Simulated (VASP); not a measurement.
Method: rev-vdW-DF2, VASP's PBE PAW potentials (set 64) (plane waves; VASP 6.6.1).

VASP input:

File POSCAR:
```
TlCl
1
    3.8176656749    -0.0000000000     0.0000000000
    0.0000000000     3.8176656749     0.0000000000
   -0.0000000000     0.0000000000     3.8176656749
Tl Cl
1 1
Direct
  0.0000000000   0.0000000000   0.0000000000
  0.5000000000   0.5000000000   0.5000000000
```

KPOINTS:
```
k-points along high-symmetry lines
15
Line-mode
Reciprocal
  0.000000   0.000000   0.000000 ! GAMMA
  0.000000   0.500000   0.000000 ! X

  0.000000   0.500000   0.000000 ! X
  0.500000   0.500000   0.000000 ! M

  0.500000   0.500000   0.000000 ! M
  0.000000   0.000000   0.000000 ! GAMMA

  0.000000   0.000000   0.000000 ! GAMMA
  0.500000   0.500000   0.500000 ! R

  0.500000   0.500000   0.500000 ! R
  0.000000   0.500000   0.000000 ! X

  0.500000   0.500000   0.500000 ! R
  0.500000   0.500000   0.000000 ! M
```

### INCAR
```
AGGAC  =  0.0
ALGO  =  Normal
EDIFF  =  1E-7
ENCUT  =  520
GGA  =  MK
ICHARG  =  11
ISMEAR  =  0
LASPH  =  .TRUE.
LCHARG  =  .FALSE.
LMAXMIX  =  4
LORBIT  =  11
LREAL  =  .FALSE.
LUSE_VDW  =  .TRUE.
LWAVE  =  .FALSE.
NELM  =  100
PARAM1  =  0.1234568
PARAM2  =  0.7114
PREC  =  Accurate
SIGMA  =  0.05
SYSTEM  =  TlCl
ZAB_VDW  =  -1.8867
```

POTCAR, in this order: Tl_d Cl (PBE.64 set). Program: vasp_std. Read from the step before: CHGCAR.

What VASP printed:

### OSZICAR
```
       N       E                     dE             d eps       ncg     rms          rms(c)
DAV:   1     0.100509572896E+03    0.10051E+03   -0.10371E+04  2648   0.127E+03
DAV:   2     0.200646999032E+01   -0.98503E+02   -0.95323E+02  3204   0.254E+02
DAV:   3    -0.165227651325E+01   -0.36587E+01   -0.36539E+01  2766   0.440E+01
DAV:   4    -0.167814535530E+01   -0.25869E-01   -0.25867E-01  3054   0.441E+00
DAV:   5    -0.167846903696E+01   -0.32368E-03   -0.32368E-03  2934   0.488E-01
DAV:   6    -0.167847557406E+01   -0.65371E-05   -0.65370E-05  3048   0.670E-02
DAV:   7    -0.167847573290E+01   -0.15883E-06   -0.15885E-06  2982   0.986E-03
DAV:   8    -0.167847573662E+01   -0.37228E-08   -0.37091E-08  2186   0.161E-03
   1 F= -.16784757E+01 E0= -.16784757E+01  d E =-.339516E-15
```

OUTCAR:
```
 val. band max:        2.7202402908   @ k =   0.0000   0.5000   0.0000

 cond. band min:       4.7360014318   @ k =   0.0000   0.5000   0.0000



 k-point     1 :       0.0000    0.0000    0.0000
  band No.  band energies     occupation
      1     -11.0727      2.00000
      2      -7.2104      2.00000
      3      -7.2104      2.00000
      4      -6.9539      2.00000
      5      -6.9539      2.00000
      6      -6.9539      2.00000
      7      -1.9240      2.00000
      8       1.1634      2.00000
      9       1.1634      2.00000
     10       1.1634      2.00000
     11      10.5182      0.00000
     12      10.5182      0.00000
     13      10.5184      0.00000
     14      10.5498      0.00000

 k-point     2 :       0.0000    0.0357    0.0000
  band No.  band energies     occupation
      1     -11.0696      2.00000
      2      -7.2102      2.00000
      3      -7.2080      2.00000
      4      -6.9550      2.00000
      5      -6.9550      2.00000
      6      -6.9538      2.00000
      7      -1.9368      2.00000
      8       1.1686      2.00000
      9       1.1686      2.00000
     10       1.1740      2.00000
     11      10.1341      0.00000
     12      10.5020      0.00000
     13      10.5020      0.00000
     14      10.5575      0.00000

 k-point     3 :       0.0000    0.0714    0.0000
  band No.  band energies     occupation
      1     -11.0603      2.00000
      2      -7.2096      2.00000
      3      -7.2012      2.00000
      4      -6.9582      2.00000
      5      -6.9582      2.00000
      6      -6.9534      2.00000
      7      -1.9743      2.00000
      8       1.1842      2.00000
      9       1.1842      2.00000
     10       1.2058      2.00000
     11       9.6889      0.00000
     12      10.4541      0.00000
     13      10.4541      0.00000
     14      10.5807      0.00000

 k-point     4 :       0.0000    0.1071    0.0000
  band No.  band energies     occupation
      1     -11.0453      2.00000
...
```

The density is held fixed in this step, so its total energy and stress have no physical meaning. Unless said otherwise, spin-orbit coupling is left out, though it shifts the bands of the heavy elements here.

The compound is TlCl in the CsCl type structure. It was relaxed first.
